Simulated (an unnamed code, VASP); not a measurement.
## MgSe in two plane-wave programs

Wanted: the spread between two codes on one cell, functional and k mesh. The cell is generated by rule, not measured, and may not be a known phase. The structure shown is the end of the unnamed-code relaxation below.

Method: plane waves, with VASP 6.6.1 beside it; PBE, in the unnamed code.

The structure was built from a prototype and need not be the compound's stable phase.

## (1) The starting structure

Symmetry: I-4m2, No. 119, tetragonal system. Conventional cell: a = 4.130 Å, b = 4.130 Å, c = 6.194 Å, α = 90.00°, β = 90.00°, γ = 90.00°. Nearest to Mg lie 4 Se at 2.58 Å. Nearest to Se lie 4 Mg at 2.58 Å. Farther neighbours and most contacts between anions are not listed.

## (2) the unnamed code: relaxation, PBE

The unnamed code runs on its default PAW (the set named soft_2) files.

This run makes the geometry at which the two programs are then compared.

File input.yaml:

```yaml
crystal:
  lattice:
    - [4.13, 0.0, 0.0]
    - [0.0, 4.13, 0.0]
    - [0.0, 0.0, 6.1115085912]
  atoms:
    - { symbol: Mg, position: [0.0, 0.0, 0.0] }
    - { symbol: Se, position: [0.5, 0.0, 0.25] }
    - { symbol: Mg, position: [0.5, 0.5, 0.5] }
    - { symbol: Se, position: [0.0, 0.5, 0.75] }
kpoints:
  mp_grid: { grid: [6, 6, 4] }
scf:
  occupations: { method: fixed }
  max_iter: 120
hamiltonian:
  xc: pbe
output: {}
relax:
  f_tol: 0.01
  max_steps: 40
  cell: { fix: [a, b, angles] }
```

Launch:

```sh
$ dft run input.yaml --threads 4 --pin off --max-ram 10240MiB --backend cpu --events-out ev --progress --plain --runs-dir out
```

Numbers of over 12 decimals in the logs are rounded to 6 here.

The program printed:

```text
Engine: dft, aarch64-unknown-linux-gnu
Pseudopotentials: kind: paw
Pseudopotential: Mg, paw, valence charge 10, recommended cutoff 420 eV (normal), Mg.paw
Pseudopotential: Se, paw, valence charge 16, recommended cutoff 420 eV (normal), Se.paw
Functional definition: PBE
  parameter kappa = 0.804
  parameter beta = 0.066725
  exchange = pbe_x(kappa = kappa, mu = beta*pi^2/3)
  correlation = pbe_c(beta = beta)
Crystal: 4 atoms, lattice volume = 104.243 Å³
Basis set: ecut = 420 eV, 2045 PW (Γ), exchange–correlation on 60×60×90 points (8 copies of the dense FFT grid, shifted against one another)
Bands: 32, of which v1, the nominal top of the filled ones, is band 26 counted from 1 (25 counted from 0)
Symmetry: 16 space group operations
Space group: I-4m2 (ITA 119), of the structure as read, at distance tolerance 4.7e-5 Å
k-points: 30 of 144 (time reversal used)
Non-local potential: Mg, projectors of the file, l = 0: 3, l = 1: 2, l = 2: 1
Non-local potential: Se, projectors of the file, l = 0: 2, l = 1: 2, l = 2: 3, l = 3: 1
PAW form: soft (Blöchl's): semilocal exchange-correlation on the pseudo side does not see the compensation charge
PAW one-centre angular grid: Mg, 110 points (default); XC on 64 Gauss nodes
PAW one-centre angular grid: Se, 590 points (default); XC on 64 Gauss nodes
Initial density: superposition of atomic densities (neutral atoms: chi_scale 0, normalization atom), corrected by the library's trained network
Initial wavefunctions: pseudopotential atomic-orbital guess
Functional: x = pbe(κ = 0.804, μ = 0.219515), c = pbe(β = 0.066725)
SCF iter   1: F=—  HF=-14790.759503 eV  |F-HF|=—  |Δ(HF+E_count)|=         —  Δρ=5.35e-4  dr2=4.29e-4  ethr=1.77e-3  ⟨swp⟩=5.0  Hψ=3572  notcnv=0  defer=120
preconditioner: auto → Resta (q_TF=auto, 2.430 Å⁻¹)  ε∞=3.1  [insulator: Δε(μ)=2.622 eV  Ē_g=10.071 eV  n_scr=28 (ndim 8)  ℏωp=14.5 eV  f_vac=0.119  ε∞_Penn≈3.1]
SCF iter   2: F=—  HF=-14790.758808 eV  |F-HF|=—  |Δ(HF+E_count)|=   6.95e-4  Δρ=2.99e-4  dr2=1.29e-4  ethr=8.25e-7  ⟨swp⟩=2.5  Hψ=2040  notcnv=0  defer=120
SCF iter   3: F=—  HF=-14790.758796 eV  |F-HF|=—  |Δ(HF+E_count)|=   1.17e-5  Δρ=1.15e-4  dr2=7.68e-6  ethr=2.48e-7  ⟨swp⟩=2.4  Hψ=1540  notcnv=0  defer=90
automatic band count: iteration 3 solves 31 bands in place of 32: the levels show a gap, and the empty bands left out lie too high to hold charge; the band table lists the bands solved (type scf.n_extra_bands for more)
SCF iter   4: F=—  HF=-14790.758757 eV  |F-HF|=—  |Δ(HF+E_count)|=   3.92e-5  Δρ=5.14e-5  dr2=1.69e-6  ethr=1.48e-8  ⟨swp⟩=2.0  Hψ=1623  notcnv=0  defer=52
SCF iter   5: F=—  HF=-14790.758760 eV  |F-HF|=—  |Δ(HF+E_count)|=   2.71e-6  Δρ=1.63e-5  dr2=2.22e-7  ethr=3.26e-9  ⟨swp⟩=2.0  Hψ=1683  notcnv=0  defer=55
SCF iter   6: F=-14790.758760 eV  HF=-14790.758760 eV  |F-HF|=6.68e-10  |Δ(HF+E_count)|=   2.60e-7  Δρ=3.29e-6  dr2=9.61e-9  ethr=1.92e-10  ⟨swp⟩=4.0  Hψ=3306  notcnv=0
SCF 1 converged in 6 iterations: F = -14790.758760 eV  dr2 = 9.61e-9
  greatest PAW one-centre occupation: 1.000 electrons in one spin orbital (limit 2), on the Mg atom at site 2 (counted from 0), in its partial waves of l = 0
relax step   1: F+E_penalty+E_count = -14790.75875994 eV  Δ(F+E_penalty+E_count) = +0.000e0 eV  max|allowed force component| = 2.125e-17 eV/Å  Δτ_max = 0.0000 Å  P = +1.541 GPa  Ω = 104.243 Å³  fix = [a, b, alpha, beta, gamma]  reactions: a +1.843, b +1.843 GPa  (6 SCF iters, dr2 threshold 1.00e-7 eV, accepted)
[...]
relax step   2: F+E_penalty+E_count = -14790.76268806 eV  Δ(F+E_penalty+E_count) = -3.928e-3 eV  max|allowed force component| = 4.250e-17 eV/Å  Δτ_max = 0.0000 Å  P = +0.967 GPa  Ω = 105.392 Å³  energy of the carried Pulay correction = -3.891e-5 eV  fix = [a, b, alpha, beta, gamma]  reactions: a +1.365, b +1.365 GPa  (5 SCF iters, dr2 threshold 4.00e-7 eV, accepted)
[...]
relax step   3: F+E_penalty+E_count = -14790.76281899 eV  Δ(F+E_penalty+E_count) = -1.309e-4 eV  max|allowed force component| = 1.648e-17 eV/Å  Δτ_max = 0.0000 Å  P = +0.843 GPa  Ω = 105.649 Å³  energy of the carried Pulay correction = -4.755e-5 eV  fix = [a, b, alpha, beta, gamma]  reactions: a +1.263, b +1.263 GPa  (4 SCF iters, dr2 threshold 7.33e-8 eV, accepted)
[...]
relax step   4: F+E_penalty+E_count = -14790.76286418 eV  Δ(F+E_penalty+E_count) = -4.519e-5 eV  max|allowed force component| = 2.342e-17 eV/Å  Δτ_max = 0.0000 Å  P = +0.843 GPa  Ω = 105.649 Å³  fix = [a, b, alpha, beta, gamma]  reactions: a +1.263, b +1.263 GPa  stress off target by 1.93e-3 GPa on what of the cell is left free  SCF on the basis re-selected at this cell (its energy is not comparable with the rows above)  (7 SCF iters)
basis re-selected at this cell: Δ(F+E_penalty+E_count) = -4.519e-5 eV, ΔP = -0.000 GPa vs the last step (what re-selecting the basis moved, of the pressure what is left beyond the Pulay correction that the steps carried, after the strain that the cell walked since its last selection, with what the two solves' SCF thresholds leave and, on support functions, any second-order correction that the steps lacked; it is no m [...]
SCF converged after 7 iterations
Free energy (F): -14790.762864 eV
Harris-Foulkes:  -14790.762864 eV  (|F-HF|=5.46e-12)
Internal energy: -14790.762864 eV  (E = F + TS)
E sigma→0 (E₀):  -14790.762864 eV
Fermi energy:    4.188528 eV
--- Per-component energies (eV) ---
  E_band       = -1548.225656
  E_kinetic    = 391.320535
  E_local      = -8825.370925  (includes V_loc(G=0)·N_el)
  E_nonlocal   = -1002.471453
  E_hartree    = 3888.940709
  E_xc         = -268.070516
  E_vxc        = -273.330225  (∫ρ·V_xc dr)
  E_paw        = -4406.488372  (= ΣΔE_a)
  E_vpaw       = 383.746000  (= ΣTr[D̂ρ^β])
  E_aug_tail   = -0.001183  (compensation charges beyond the density's cutoff)
  E_ewald      = -4568.621660
  E_smearing   = -0.000000  (= −TS)
  E_closure    = -0.000000  (closes the sum)
  Σ components = -14790.762864   (vs F -14790.762864, Δ=0.00e0)
--- Forces (eV/Å), atoms counted from 1 ---
  atom   1  Mg     0.00000000    -0.00000000    -0.00000000
  atom   2  Se    -0.00000000     0.00000000     0.00000000
  atom   3  Mg     0.00000000    -0.00000000    -0.00000000
  atom   4  Se    -0.00000000     0.00000000     0.00000000
  max |Σ_I F_I| component: 4.51e-17 eV/Å
--- Stress (GPa, compression-positive) ---
        1.262898       0.000000      -0.000000
        0.000000       1.262898       0.000000
       -0.000000       0.000000       0.001927
  P = ⅓ Tr σ = 0.8426 GPa (8.426 kbar)
--- Relaxed structure (3 steps of the walk, 3 accepted, 1 SCFs on fresh bases) ---
  F+E_penalty+E_count = -14790.76286418 eV   max|allowed force component| = 2.342e-17 eV/Å   (the final SCF, on the basis selected at the relaxed cell)
  cell:  # Å, volume = 105.6488 Å³
    - [4.13, 0.0, 0]
    - [0.0, 4.13, 0]
    - [0, 0, 6.193901]
  atoms:
    - { symbol: Mg, position: [0, 0, 0] }
    - { symbol: Se, position: [0.5, 0, 0.250000] }
    - { symbol: Mg, position: [0.5, 0.5, 0.500000] }
    - { symbol: Se, position: [0, 0.5, 0.750000] }
```

Elapsed: 7.6 s, on 4 threads of Arm Neoverse V1, shared host; peak memory 0.41 GiB.

## (3) VASP: single point, PBE

The same cell, functional and mesh now go to VASP, with its own data sets.

Lines of VASP's logs that name or quote its potential files are left out.

File INCAR:

```
SYSTEM = MgSe
PREC = Accurate
ENCUT = 600
EDIFF = 1E-06
NELM = 120
ISMEAR = 0
SIGMA = 0.01
LREAL = .FALSE.
ALGO = Normal
GGA = PE
NBANDS = 14
LORBIT = 11
LWAVE = .FALSE.
LCHARG = .FALSE.
ISIF = 2
LASPH = .TRUE.
GGA_COMPAT = .FALSE.
EFERMI = MIDGAP
```

File POSCAR:

```
MgSe
1.0
    4.1300000000      0.0000000000      0.0000000000
    0.0000000000      4.1300000000      0.0000000000
    0.0000000000      0.0000000000      6.1939014656
Mg Se
2 2
Direct
    0.0000000000      0.0000000000      0.0000000000
    0.5000000000      0.5000000000      0.5000000000
    0.5000000000      0.0000000000      0.2500000000
    0.0000000000      0.5000000000      0.7500000000
```

File KPOINTS:

```
Automatic mesh
0
Gamma
6 6 4
0 0 0
```

PAW data sets: Mg and Se (PBE family, release 64).

Launch:

```sh
$ mpirun -np 1 vasp_std
```

The program printed:

```text
[banner, memory and clock lines left out]
running    1 mpi-ranks, on    1 nodes
 distrk:  each k-point on    1 cores,    1 groups
 distr:  one band on    1 cores,    1 groups

 POSCAR found type information on POSCAR MgSe
 POSCAR found :  2 types and       4 ions
 LDA part: xc-table for (Slater+PW92), standard interpolation
 POSCAR, INCAR and KPOINTS ok, starting setup
 FFT: planning ... GRIDC
 FFT: planning ... GRID_SOFT
 FFT: planning ... GRID
 WAVECAR not read
 entering main loop
       N       E                     dE             d eps       ncg     rms          rms(c)
DAV:   1     0.700250501403E+02    0.70025E+02   -0.63595E+03   840   0.101E+03
DAV:   2    -0.907423205162E+01   -0.79099E+02   -0.72672E+02  1164   0.145E+02
DAV:   3    -0.156501745950E+02   -0.65759E+01   -0.65481E+01  1116   0.469E+01
DAV:   4    -0.157288175342E+02   -0.78643E-01   -0.78633E-01   972   0.616E+00
DAV:   5    -0.157296626239E+02   -0.84509E-03   -0.84502E-03  1098   0.653E-01    0.422E+00
DAV:   6    -0.150781732625E+02    0.65149E+00   -0.10138E+00   888   0.459E+00    0.262E+00
DAV:   7    -0.150076462178E+02    0.70527E-01   -0.39190E-01  1038   0.291E+00    0.137E+00
DAV:   8    -0.150183391050E+02   -0.10693E-01   -0.17707E-02   918   0.872E-01    0.333E-01
DAV:   9    -0.150181608486E+02    0.17826E-03   -0.30453E-04  1086   0.117E-01    0.213E-01
DAV:  10    -0.150186607137E+02   -0.49987E-03   -0.18147E-03   906   0.208E-01    0.102E-01
DAV:  11    -0.150185839218E+02    0.76792E-04   -0.18310E-04   966   0.640E-02    0.419E-02
DAV:  12    -0.150185843837E+02   -0.46195E-06   -0.40262E-05   942   0.317E-02    0.940E-03
DAV:  13    -0.150185845165E+02   -0.13280E-06   -0.76419E-07   788   0.546E-03
   1 F= -.15018585E+02 E0= -.15018585E+02  d E =0.000000E+00
```

Parts of OUTCAR (step 3):

```text
ion  position               nearest neighbor table
   1  0.000  0.000  0.000-   3 2.58   4 2.58   4 2.58   3 2.58
   2  0.500  0.500  0.500-   3 2.58   4 2.58   3 2.58   4 2.58
   3  0.500  0.000  0.250-   1 2.58   2 2.58   2 2.58   1 2.58
   4  0.000  0.500  0.750-   1 2.58   2 2.58   1 2.58   2 2.58

  LATTYP: Found a simple tetragonal cell.
 ALAT       =     4.1300000000
 C/A-ratio  =     1.4997340110

 Subroutine GETGRP returns: Found  8 space group operations
 (whereof  8 operations were pure point group operations)

The static configuration has the point symmetry D_2d.

 Found     30 irreducible k-points:

   k-points           NKPTS =     30   k-points in BZ     NKDIM =     30   number of bands    NBANDS=     14

   dimension x,y,z NGX =    36 NGY =   36 NGZ =   50
   dimension x,y,z NGXF=    72 NGYF=   72 NGZF=  100

   ENCUT  =  600.0 eV  44.10 Ry    6.64 a.u.   8.25  8.25 12.37*2*pi/ulx,y,z

   NELECT =      16.0000    total number of electrons

 k-points in reciprocal lattice and weights: Automatic mesh
   0.00000000  0.00000000  0.00000000       0.007
   0.16666667  0.00000000  0.00000000       0.028
   0.33333333  0.00000000  0.00000000       0.028
   0.50000000  0.00000000  0.00000000       0.014
   0.16666667  0.16666667  0.00000000       0.028
   0.33333333  0.16666667  0.00000000       0.056
   0.50000000  0.16666667  0.00000000       0.028
   0.33333333  0.33333333  0.00000000       0.028
   0.50000000  0.33333333  0.00000000       0.028
[...]
0.50000000  0.33333333  0.50000000       0.028
   0.50000000  0.50000000  0.50000000       0.007

 average (electrostatic) potential at core
       1 -39.6274       2 -39.6274       3 -55.5951       4 -55.5951

 E-fermi :   1.9796

 k-point     1 :       0.0000    0.0000    0.0000
  band No.  band energies     occupation
    ...
      4      -0.2626      2.00000
      5      -0.2626      2.00000
      6       0.5288      2.00000
      7       0.7096      2.00000
      8       0.7096      2.00000
      9       3.2496      0.00000
     10       4.1849      0.00000
     11       5.8157      0.00000
     12       7.7414      0.00000
     13       7.7699      0.00000
    ...

 k-point     2 :       0.1667    0.0000    0.0000
  band No.  band energies     occupation
    ...
      4      -0.8269      2.00000
      5      -0.1626      2.00000
      6      -0.1584      2.00000
      7       0.3454      2.00000
      8       0.7042      2.00000
      9       4.1304      0.00000
     10       4.7253      0.00000
     11       6.5595      0.00000
     12       7.3789      0.00000
     13       7.9457      0.00000
    ...

 k-point     3 :       0.3333    0.0000    0.0000
  band No.  band energies     occupation
    ...
      4      -1.4397      2.00000
      5      -1.3184      2.00000
      6      -0.1943      2.00000
      7       0.1120      2.00000
      8       0.6363      2.00000
      9       5.4117      0.00000
     10       5.5603      0.00000
     11       7.0819      0.00000
     12       7.6967      0.00000
     13       7.9511      0.00000
    ...

  Total        0.8072307      0.8072307     -0.0317179      0.0000000      0.0000000      0.0000000
  in kB       12.2417606     12.2417606     -0.4810064      0.0000000      0.0000000      0.0000000
  external PRESSURE =       8.0008382 kB  Pullay stress =       0.0000000 kB

  energy-cutoff  :      600.00
  volume of cell :      105.65
      direct lattice vectors                 reciprocal lattice vectors
     4.130000000  0.000000000  0.000000000     0.242130751  0.000000000  0.000000000
     0.000000000  4.130000000  0.000000000     0.000000000  0.242130751  0.000000000
     0.000000000  0.000000000  6.193901466     0.000000000  0.000000000  0.161449130

 POSITION                                       TOTAL-FORCE (eV/Angst)
 -----------------------------------------------------------------------------------
      0.00000      0.00000      0.00000         0.000000      0.000000     -0.000000
      2.06500      2.06500      3.09695         0.000000      0.000000     -0.000000
      2.06500      0.00000      1.54848        -0.000000     -0.000000     -0.000000
      0.00000      2.06500      4.64543         0.000000     -0.000000      0.000000
 -----------------------------------------------------------------------------------
    total drift:                                0.000000     -0.000000      0.000000

  FREE ENERGIE OF THE ION-ELECTRON SYSTEM (eV)
  ---------------------------------------------------
  free  energy   TOTEN  =       -15.0185845165 eV

  energy  without entropy=      -15.0185845165  energy(sigma->0) =      -15.01858452

 total charge
# of ion       s       p       d       tot
------------------------------------------
    1        0.168   0.136   0.031   0.335
    2        0.168   0.136   0.031   0.335
    3        1.428   2.506   0.008   3.942
    4        1.428   2.506   0.008   3.942
--------------------------------------------------
tot          3.191   5.284   0.079   8.554

[... 3 further parts left out ...]
```

The run ends at a pressure of 0.80 GPa.

## (4) Differences

Known differences besides the potentials themselves: fixed occupations in the unnamed code, narrow Gaussian smearing in VASP; the data sets hold 52 valence electrons in the unnamed code (on its default PAW (the set named soft_2) files) and 16 in VASP; the cutoff is 420 eV in the unnamed code and 600 eV in VASP; the unnamed code's pressure holds a Pulay correction, VASP's none. Total energies have different zeros and are not compared.

Both answers:

```
              quantity  unnamed  VASP  difference
        pressure (GPa)    0.84   0.80       +0.04
gap on the k mesh (eV)   2.547  2.540      +0.007
```

A gap on the mesh is an upper bound, since the band edges may lie between its points.

## (5) Results

| Quantity | Value |
| --- | --- |
| difference in gap on the k mesh (single point, PBE) | 0.0074 eV |

In words: The difference in gap on the k mesh is 0.0074 eV (single point, PBE), within the 0.08 eV picked in this series as the mark of a large difference. The data sets hold unlike numbers of valence electrons (52 in the unnamed code and 16 in VASP), so part of the differences may come from the potentials. Such differences can come from data sets, numerical settings and the points named under the comparisons, not from the functional's error against experiment.

[Lines on the potential files, build, host, timing and source positions are cut from VASP's logs without a mark.]

[Logs are printed without paths, hosts, clocks, repeated set-up lines and the standing remarks that a program may print on its own settings, such as how far it seeks lower states.]

[Hosts, paths, dates, database ids (printed as entryN), source tags and the programs' standing remarks are cut or masked in the printed files.]

[VASP runs that did not converge can be left out without a line of their own.]
